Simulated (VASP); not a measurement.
Level of theory: HSE06 screened hybrid, VASP's PBE PAW potentials (set 64) (plane waves; VASP).

VASP ran on this input.

### KPOINTS
```
Automatic mesh
0
Gamma
8 8 4
0 0 0
```

**INCAR**
```
AEXX = 0.25
ALGO = Normal
EDIFF = 1E-6
ENCUT = 400
GGA = PE
HFSCREEN = 0.2
ISIF = 2
ISMEAR = -1
ISYM = 3
LASPH = .TRUE.
LCHARG = .FALSE.
LHFCALC = .TRUE.
LREAL = .FALSE.
LWAVE = .FALSE.
NELM = 100
PREC = Accurate
PRECFOCK = Fast
SIGMA = 0.02
SYSTEM = BeO
```

POSCAR:
```
BeO
1
    2.6942800000     0.0000000000     0.0000000000
   -1.3471400000     2.3333150000     0.0000000000
    0.0000000000     0.0000000000     4.3760200000
Be O
2 2
Direct
  0.3333330000   0.6666670000   0.0001600000
  0.6666670000   0.3333330000   0.5001600000
  0.3333330000   0.6666670000   0.3773400000
  0.6666670000   0.3333330000   0.8773400000
```

POTCAR, in this order: Be O (PBE.64 set). Program: vasp_std.

At this cut-off the stress carries a Pulay error, which pulls relaxed volumes low.

What does the run give for the energy per atom (σ→0), pressure?

- energy per atom (σ→0): -8.325 eV/atom
- pressure: -7.83 GPa

### OSZICAR
```
...
DAV:  14    -0.333007451639E+02   -0.75881E-04   -0.29747E-05   856   0.726E-02    0.624E-02
DAV:  15    -0.333007840595E+02   -0.38896E-04   -0.13037E-05   852   0.475E-02    0.383E-02
DAV:  16    -0.333008026904E+02   -0.18631E-04   -0.55931E-06   884   0.301E-02    0.237E-02
DAV:  17    -0.333008113290E+02   -0.86386E-05   -0.24702E-06   856   0.193E-02    0.149E-02
DAV:  18    -0.333008153735E+02   -0.40445E-05   -0.10464E-06   572   0.126E-02    0.941E-03
DAV:  19    -0.333008171093E+02   -0.17357E-05   -0.51867E-07   560   0.929E-03    0.594E-03
DAV:  20    -0.333008178835E+02   -0.77419E-06   -0.20196E-07   468   0.585E-03
   1 F= -.33300818E+02 E0= -.33300818E+02  d E =-.659750E-13
```

The structure comes from a computed database's BeO entry; how it stands against other phases isn't given here. The cell was not relaxed at this level. The run is one of a series of settings (AEXX = 0.25, HFSCREEN = 0.2, ISYM = 3, LHFCALC = .TRUE., PRECFOCK = Fast, KPOINTS 8×8×4 Γ-centred mesh against the base run), some of them coarse on purpose.
